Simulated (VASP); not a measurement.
# TiPd (CsCl type) (Pm-3m) in VASP: further runs

Aim: see how the results for TiPd (CsCl type) move with the level of theory and the settings. Levels: r2SCAN, r2SCAN+U. Tasks: single point, relaxation of cell and atoms.

Everything below comes from runs of VASP 6.6.1. Logs are shortened: lines on timing, memory, paths and dates and some standing lists are left out, and cuts for length are marked.

## Step 1: The cell of the first run

It takes space group Pm-3m (No. 221, cubic). The conventional cell has a = 3.155 Å, b = 3.155 Å, c = 3.155 Å, α = 90.00°, β = 90.00°, γ = 90.00°. Within 3.6 Å of Ti (site symmetry m-3m) lie 8 Pd at 2.73 Å and 6 Ti at 3.16 Å. Within 3.6 Å of Pd (site symmetry m-3m) lie 8 Ti at 2.73 Å and 6 Pd at 3.16 Å.

## Step 2: Single point, r2SCAN

Contents of POSCAR:

```
TiPd
1.0
    3.1554890709      0.0000000000      0.0000000000
    0.0000000000      3.1554890709      0.0000000000
    0.0000000000      0.0000000000      3.1554890709
Ti Pd
1 1
Direct
    0.0000000000      0.0000000000      0.0000000000
    0.5000000000      0.5000000000      0.5000000000
```

Contents of INCAR.step1:

```
SYSTEM = TiPd
ALGO = Normal ; EDIFF = 1E-4
ENCUT = 520 ; GGA = PE
ISMEAR = -1 ; LASPH = .TRUE.
LCHARG = .FALSE. ; LREAL = .FALSE.
LWAVE = .TRUE. ; NBANDS = 18
NELM = 60 ; PREC = Accurate
SIGMA = 0.05
```

Contents of INCAR.step2:

```
SYSTEM = TiPd
ALGO = Normal ; EDIFF = 1E-7
ENCUT = 520 ; ISIF = 2
ISMEAR = -1 ; ISTART = 1
LASPH = .TRUE. ; LCHARG = .TRUE.
LELF = .TRUE. ; LMIXTAU = .TRUE.
LREAL = .FALSE. ; LVHAR = .TRUE.
LWAVE = .FALSE. ; METAGGA = R2SCAN
NBANDS = 18 ; NELM = 60
PREC = Accurate ; SIGMA = 0.05
```

Contents of KPOINTS:

```
k-points
0
G
  14 14 14
  0 0 0
```

Potentials or basis: VASP PAW PBE potentials, release 64 (Ti_sv, Pd).

The run is started by

```sh
$ cat potpaw_PBE.64/Ti_sv/POTCAR potpaw_PBE.64/Pd/POTCAR > POTCAR
$ cp INCAR.step1 INCAR
$ mpirun -np 1 vasp_std > vasp.out
$ cp INCAR.step2 INCAR
$ mpirun -np 1 vasp_std > vasp.out
```

OUTCAR:

```text
SYSTEM = TiPd
   EDIFF = 1E-7
   ENCUT = 520
   ISIF = 2
   ISMEAR = -1
   ISTART = 1
   LASPH = .TRUE.
   LREAL = .FALSE.
   METAGGA = R2SCAN
   NELM = 60
   PREC = Accurate

 ion  position               nearest neighbor table
   1  0.000  0.000  0.000-   2 2.73   2 2.73   2 2.73   2 2.73   2 2.73   2 2.73   2 2.73   2 2.73

   2  0.500  0.500  0.500-   1 2.73   1 2.73   1 2.73   1 2.73   1 2.73   1 2.73   1 2.73   1 2.73

  LATTYP: Found a simple cubic cell.
 ALAT       =     3.1554890709

  Lattice vectors:

 A1 = (   3.1554890709,   0.0000000000,   0.0000000000)
 A2 = (   0.0000000000,   3.1554890709,   0.0000000000)
 A3 = (   0.0000000000,   0.0000000000,   3.1554890709)

Analysis of symmetry for initial positions (statically):
=====================================================================
 Subroutine PRICEL returns:
 Original cell was already a primitive cell.

 Routine SETGRP: Setting up the symmetry group for a
 simple cubic supercell.

 Subroutine GETGRP returns: Found 48 space group operations
 (whereof 48 operations were pure point group operations)
 out of a pool of 48 trial point group operations.

The static configuration has the point symmetry O_h .

Analysis of symmetry for dynamics (positions and initial velocities):
=====================================================================
 Subroutine PRICEL returns:
 Original cell was already a primitive cell.

 Routine SETGRP: Setting up the symmetry group for a
 simple cubic supercell.

 Subroutine GETGRP returns: Found 48 space group operations
 (whereof 48 operations were pure point group operations)
 out of a pool of 48 trial point group operations.

The dynamic configuration has the point symmetry O_h .

 Subroutine INISYM returns: Found 48 space group operations
 (whereof 48 operations are pure point group operations),
 and found     1 'primitive' translations

----------------------------------------------------------------------------------------

                                     Primitive cell

  volume of cell :      31.4196

  direct lattice vectors                    reciprocal lattice vectors
     3.155489071  0.000000000  0.000000000     0.316908085  0.000000000  0.000000000
     0.000000000  3.155489071  0.000000000     0.000000000  0.316908085  0.000000000
     0.000000000  0.000000000  3.155489071     0.000000000  0.000000000  0.316908085

  length of vectors
     3.155489071  3.155489071  3.155489071     0.316908085  0.316908085  0.316908085

  position of ions in fractional coordinates (direct lattice)
     0.000000000  0.000000000  0.000000000
     0.500000000  0.500000000  0.500000000

  ion indices of the primitive-cell ions
   primitive index   ion index
                 1           1
                 2           2

----------------------------------------------------------------------------------------

 KPOINTS: k-points

Automatic generation of k-mesh.
 Grid dimensions read from file:
 generate k-points for:   14   14   14

 Generating k-lattice:

  Cartesian coordinates                     Fractional coordinates (reciprocal lattice)
     0.022636292  0.000000000  0.000000000     0.071428571  0.000000000  0.000000000
     0.000000000  0.022636292  0.000000000     0.000000000  0.071428571  0.000000000
     0.000000000  0.000000000  0.022636292     0.000000000  0.000000000  0.071428571

  Length of vectors
     0.022636292  0.022636292  0.022636292

  Shift w.r.t. Gamma in fractional coordinates (k-lattice)
     0.000000000  0.000000000  0.000000000

 Subroutine IBZKPT returns following result:
 ===========================================

 Found    120 irreducible k-points:

 Following reciprocal coordinates:
            Coordinates               Weight
  0.000000  0.000000  0.000000      1.000000
  0.071429  0.000000  0.000000      6.000000
  0.142857  0.000000  0.000000      6.000000
  0.214286  0.000000  0.000000      6.000000
  0.285714  0.000000  0.000000      6.000000
  0.357143  0.000000  0.000000      6.000000
[... 16 lines left out ...]
  0.285714  0.214286  0.000000     24.000000
  0.357143  0.214286  0.000000     24.000000
 [... further k-points ...]
   k-points           NKPTS =    120   k-points in BZ     NKDIM =    120   number of bands    NBANDS=     18
   number of dos      NEDOS =    301   number of ions     NIONS =      2
   total plane-waves  NPLWV =  13824
   dimension x,y,z NGX =    24 NGY =   24 NGZ =   24
   dimension x,y,z NGXF=    48 NGYF=   48 NGZF=   48
   ions per type =               1   1
   NGX,Y,Z   is equivalent  to a cutoff of  12.64, 12.64, 12.64 a.u.
   NGXF,Y,Z  is equivalent  to a cutoff of  25.29, 25.29, 25.29 a.u.
 SYSTEM =  TiPd
   PREC   = accura    normal or accurate (medium, high low for compatibility)
   ISTART =      1    job   : 0-new  1-cont  2-samecut
   ICHARG =      0    charge: 1-file 2-atom 10-const
   ISPIN  =      1    spin polarized calculation?
   LNONCOLLINEAR =      F non collinear calculations
   LSORBIT =      F    spin-orbit coupling
   LASPH  =      T    aspherical Exc in radial PAW
   ENCUT  =  520.0 eV  38.22 Ry    6.18 a.u.   5.87  5.87  5.87*2*pi/ulx,y,z
   NELM   =     60;   NELMIN=  2; NELMDL=  0     # of ELM steps
   EDIFF  = 0.1E-06   stopping-criterion for ELM
   LREAL  =      F    real-space projection
   EDIFFG = 0.1E-05   stopping-criterion for IOM
   NSW    =      0    number of steps for IOM
   IBRION =     -1    ionic relax: 0-MD 1-quasi-New 2-CG
   NFREE  =      0    steps in history (QN), initial steepest desc. (CG)
   ISIF   =      2    stress and relaxation
   ISYM   =      2    0-nonsym 1-usesym 2-fastsym
   POTIM  = 0.5000    time-step for ionic-motion
   TEBEG  =    0.0;   TEEND  =   0.0 temperature during run
   PSTRESS=    0.0 pullay stress
   NELECT =      22.0000    total number of electrons
   NUPDOWN=      -1.0000    fix difference up-down
   EMIN   =  10.00;   EMAX   =-10.00  energy-range for DOS
   EFERMI =   0.00;   METHOD = LEGACY
   ISMEAR =    -1;   SIGMA  =   0.05  broadening in eV -4-tet -1-fermi 0-gaus
   EFERMI_NEDOS =   21; number of points for ismear=-14 and -15
   IALGO  =     38    algorithm
   IMIX   =      4    mixing-type and parameters
     AMIX     =   0.40;   BMIX     =  1.00
     AMIX_MAG =   1.60;   BMIX_MAG =  1.00
  volume/ion in A,a.u.               =      15.71       106.01
  Fermi-wavevector in a.u.,A,eV,Ry     =   1.453725  2.747143 28.753431  2.113318
  Thomas-Fermi vector in A             =   2.570959
   LORBIT       =      0    0 simple, 1 ext, 2 COOP (PROOUT), +10 PAW based schemes
   METAGGA = R2SCAN    functional components
   LHFCALC =     F    Hartree Fock is set to
   AEXX    =    0.0000 exact exchange contribution
   IVDW    =     0    specifies the selected vdW correction
   LEPSILON=     F    determine dielectric tensor
   LRPA    =     F    only Hartree local field effects (RPA)
 non-spin polarized calculation
  energy-cutoff  :      520.00
  volume of cell :       31.42
 maximum number of plane-waves:       876
 NGX is ok and might be reduce to    24
   NGX = 11   NGY = 11   NGZ = 11

 number of electron      21.9999999 magnetization

 Free energy of the ion-electron system (eV)
  ---------------------------------------------------
  ext. energy  EPLUGINS =         0.00000000
  ---------------------------------------------------
  free energy    TOTEN  =       -36.85212728 eV

  energy without entropy =      -36.82524523  energy(sigma->0) =      -36.83868626

 E-fermi :   9.9941     XC(G=0): -13.4505

 val. band max:        9.9911140000   @ k =   0.3571   0.2857   0.1429
 cond. band min:      10.0082884910   @ k =   0.5000   0.4286   0.0000
 fundamental gap:      0.0171744911
 Fermi energy:         9.9941047726

 k-point     1 :       0.0000    0.0000    0.0000
  band No.  band energies     occupation
      1     -50.0016      2.00000
      2     -25.1046      2.00000
      3     -25.1046      2.00000
      4     -25.1046      2.00000
      5       2.1419      2.00000
      6       4.4318      2.00000
[... 10 lines left out ...]
     17      18.4027      0.00000
     18      18.4027      0.00000

 k-point     2 :       0.0714    0.0000    0.0000
  band No.  band energies     occupation
      1     -50.0007      2.00000
      2     -25.1136      2.00000
      3     -25.1041      2.00000
      4     -25.1041      2.00000
      5       2.2400      2.00000
      6       4.4684      2.00000
[... 10 lines left out ...]
     17      18.6567      0.00000
     18      18.6567      0.00000

 k-point     3 :       0.1429    0.0000    0.0000
  band No.  band energies     occupation
      1     -49.9984      2.00000
      2     -25.1386      2.00000
      3     -25.1027      2.00000
      4     -25.1027      2.00000
      5       2.5268      2.00000
      6       4.5748      2.00000
[... 10 lines left out ...]
     17      19.3531      0.00000
     18      19.3531      0.00000

 k-point     4 :       0.2143    0.0000    0.0000
  band No.  band energies     occupation
      1     -49.9951      2.00000
      2     -25.1746      2.00000
      3     -25.1007      2.00000
      4     -25.1007      2.00000
      5       2.9782      2.00000
      6       4.7399      2.00000
[... 375 lines left out ...]
      4     -25.0957      2.00000
      5       3.6603      2.00000
      6       4.9820      2.00000
[... 10 lines left out ...]
     17      17.9774      0.00000
     18      21.6365      0.00000

 k-point    23 :       0.2857    0.2143    0.0000
  band No.  band energies     occupation
      1     -49.9854      2.00000
      2     -25.2062      2.00000
      3     -25.1632      2.00000
      4     -25.0929      2.00000
      5       4.0615      2.00000
      6       5.0760      2.00000
[... 10 lines left out ...]
     17      18.4192      0.00000
     18      22.5578      0.00000

 k-point    24 :       0.3571    0.2143    0.0000
  band No.  band energies     occupation
      1     -49.9823      2.00000
      2     -25.2399      2.00000
      3     -25.1599      2.00000
      4     -25.0902      2.00000
      5       4.4211      2.00000
      6       5.1210      2.00000
[... 10 lines left out ...]
     17      19.2311      0.00000
     18      23.4036      0.00000

 [... further k-points ...]
[... 5 lines left out ...]
  --------------------------------------------------------------------------------------
  -------------------------------------------------------------------------------------
  Total        0.1184775      0.1184775      0.1184775     -0.0000000      0.0000000      0.0000000
  in kB        6.0415251      6.0415251      6.0415251     -0.0000000      0.0000000      0.0000000
  external PRESSURE =       6.0415251 kB  Pullay stress =       0.0000000 kB

 VOLUME and BASIS-vectors are now :
 -----------------------------------------------------------------------------
  energy-cutoff  :      520.00
  volume of cell :       31.42
      direct lattice vectors                 reciprocal lattice vectors
     3.155489071  0.000000000  0.000000000     0.316908085  0.000000000  0.000000000
     0.000000000  3.155489071  0.000000000     0.000000000  0.316908085  0.000000000
     0.000000000  0.000000000  3.155489071     0.000000000  0.000000000  0.316908085

 POSITION                                       TOTAL-FORCE (eV/Angst)
 -----------------------------------------------------------------------------------
      0.00000      0.00000      0.00000         0.000000      0.000000      0.000000
      1.57774      1.57774      1.57774         0.000000      0.000000      0.000000
 -----------------------------------------------------------------------------------
    total drift:                                0.000000      0.000000     -0.000000

  FREE ENERGIE OF THE ION-ELECTRON SYSTEM (eV)
  ---------------------------------------------------
  free  energy   TOTEN  =       -36.8521272821 eV

  energy  without entropy=      -36.8252452347  energy(sigma->0) =      -36.83868626
```

Run time: 64 s. Hardware: 1 thread of Intel Xeon 6975P-C (Granite Rapids), shared host; peak memory 0.2 GiB.

Results:

| Quantity | Value |
| --- | --- |
| Free energy | -36.8521 eV |
| Pressure | 0.6 GPa |
| Band gap on the k mesh | zero (bands 11 and 12 overlap by 2.38 eV) |

Caveat: the PAW data sets were made with another functional, which shifts forces and pressure a little.

## Step 3: Single point, r2SCAN+U

This run uses another cell than the first one, of 16.75 Å³/atom.

Contents of POSCAR:

```
TiPd
1.0
    3.2236282210      0.0000000000      0.0000000000
    0.0000000000      3.2236282210      0.0000000000
    0.0000000000      0.0000000000      3.2236282210
Ti Pd
1 1
Direct
    0.0000000000      0.0000000000      0.0000000000
    0.5000000000      0.5000000000      0.5000000000
```

Contents of INCAR.step1:

```
  ALGO = Normal
  EDIFF = 1E-4
  ENCUT = 520
  GGA = PE
  ISMEAR = -1
  LASPH = T
  LCHARG = F
  LDAU = T
  LDAUJ = 0 0
  LDAUL = 2 -1
  LDAUTYPE = 2
  LDAUU = 8 0
  LMAXMIX = 4
  LREAL = F
  LWAVE = T
  NBANDS = 18
  NELM = 150
  PREC = Accurate
  SIGMA = 0.05
```

Contents of INCAR.step2:

```
  ALGO = Normal
  EDIFF = 1E-6
  ENCUT = 520
  ISIF = 2
  ISMEAR = -1
  ISTART = 1
  LASPH = T
  LCHARG = F
  LDAU = T
  LDAUJ = 0 0
  LDAUL = 2 -1
  LDAUPRINT = 1
  LDAUTYPE = 2
  LDAUU = 8 0
  LMAXMIX = 4
  LMIXTAU = T
  LREAL = F
  LWAVE = F
  METAGGA = R2SCAN
  NBANDS = 18
  NELM = 150
  PREC = Accurate
  SIGMA = 0.05
```

Contents of KPOINTS:

```
k-points
0
Gamma
  14 14 14
```

Potentials or basis: VASP PAW PBE potentials, release 64 (Ti_sv, Pd).

The run is started by

```sh
$ cat potpaw_PBE.64/Ti_sv/POTCAR potpaw_PBE.64/Pd/POTCAR > POTCAR
$ cp INCAR.step1 INCAR
$ mpirun -np 1 vasp_std > vasp.out
$ cp INCAR.step2 INCAR
$ mpirun -np 1 vasp_std > vasp.out
```

OUTCAR:

```text
EDIFF = 1E-6
   ENCUT = 520
   ISIF = 2
   ISMEAR = -1
   ISTART = 1
   LASPH = T
   LREAL = F
   METAGGA = R2SCAN
   NELM = 150
   PREC = Accurate

 ion  position               nearest neighbor table
   1  0.000  0.000  0.000-   2 2.79   2 2.79   2 2.79   2 2.79   2 2.79   2 2.79   2 2.79   2 2.79

   2  0.500  0.500  0.500-   1 2.79   1 2.79   1 2.79   1 2.79   1 2.79   1 2.79   1 2.79   1 2.79

  LATTYP: Found a simple cubic cell.
 ALAT       =     3.2236282210

  Lattice vectors:

[... 728 lines left out ...]
------------------------ aborting loop because EDIFF is reached ----------------------------------------

  FORCE on cell =-STRESS in cart. coord.  units (eV):
  Direction    XX          YY          ZZ          XY          YZ          ZX
  --------------------------------------------------------------------------------------
  -------------------------------------------------------------------------------------
  Total        0.1441140      0.1441140      0.1441140     -0.0000000     -0.0000000      0.0000000
  in kB        6.8925828      6.8925828      6.8925828     -0.0000000     -0.0000000      0.0000000
  external PRESSURE =       6.8925828 kB  Pullay stress =       0.0000000 kB

 VOLUME and BASIS-vectors are now :
 -----------------------------------------------------------------------------
  energy-cutoff  :      520.00
  volume of cell :       33.50
      direct lattice vectors                 reciprocal lattice vectors
     3.223628221  0.000000000  0.000000000     0.310209469  0.000000000  0.000000000
     0.000000000  3.223628221  0.000000000     0.000000000  0.310209469  0.000000000
     0.000000000  0.000000000  3.223628221     0.000000000  0.000000000  0.310209469

 POSITION                                       TOTAL-FORCE (eV/Angst)
 -----------------------------------------------------------------------------------
      0.00000      0.00000      0.00000         0.000000      0.000000      0.000000
      1.61181      1.61181      1.61181         0.000000      0.000000      0.000000
 -----------------------------------------------------------------------------------
    total drift:                                0.000000      0.000000     -0.000000

  FREE ENERGIE OF THE ION-ELECTRON SYSTEM (eV)
  ---------------------------------------------------
  free  energy   TOTEN  =       -31.7082235470 eV

  energy  without entropy=      -31.6957161000  energy(sigma->0) =      -31.70196982
```

Wall time 73 s (1 thread of Intel Xeon 6975P-C (Granite Rapids), shared host); peak memory 0.19 GiB.

What came out:

* Free energy: -31.7082 eV
* Pressure: 0.7 GPa
* Band gap on the k mesh: zero (bands 11 and 12 overlap by 3.22 eV)

Levels at points of the mesh, in eV from the Fermi level:
| k point | band 9 | band 10 | band 11 | band 12 | band 13 | band 14 |
| --- | --- | --- | --- | --- | --- | --- |
| (0.00, 0.00, 0.00) | -3.22 | -3.22 | 1.36 | 1.36 | 1.98 | 1.98 |
| (0.50, 0.00, 0.00) | -3.63 | -2.88 | -1.03 | 0.20 | 0.29 | 0.29 |
| (0.50, 0.50, 0.00) | -2.16 | -0.92 | -0.50 | -0.50 | 1.78 | 1.99 |
| (0.50, 0.50, 0.50) | -2.12 | -1.86 | -1.86 | -1.86 | 3.62 | 3.62 |

Eigenvalues of the final occupation matrices:
| site | spin | trace | eigenvalues |
| --- | --- | --- | --- |
| site 1 d | 1 | 0.70 | 0.04 0.04 0.20 0.20 0.20 |
| site 1 d | 2 | 0.70 | 0.04 0.04 0.20 0.20 0.20 |

Caveat: the PAW data sets were made with another functional, which shifts forces and pressure a little; U without spin polarisation on a metal has little footing; the U is typed as a test and isn't derived for this compound.

[end of part 1 of 2]

The gap in the log of VASP goes by the Fermi energy; the results here count the filled bands.